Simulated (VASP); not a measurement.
CdTe (space group P6_3mc): the formation energy from VASP (plane waves, PAW) at several levels of theory. The references are the elements' solids at the same level; no temperature or zero-point terms are added.  Spin-orbit coupling is left out; its effect largely cancels between the compound and the elements.

```
level   formation energy (eV/atom)
------  --------------------------
PBEsol                      -0.377
r2SCAN                      -0.563
```

The cell of the PBEsol run:

```
CdTe
1.0
    4.57969     0.00000     0.00000
   -2.28984     3.96612     0.00000
    0.00000     0.00000     7.50417
Cd Te
2 2
Cartesian
  0.00000   2.64408   0.00224
  2.28985   1.32204   3.75433
  0.00000   2.64408   2.81183
  2.28985   1.32204   6.56391
```

Only levels that ran to the end are used. Left out are those held back, those with too coarse a band path, GW runs whose mesh misses a band edge, hybrids' fits of cells that aren't cubic and levels without matching references; a question may draw on a part of the rest.
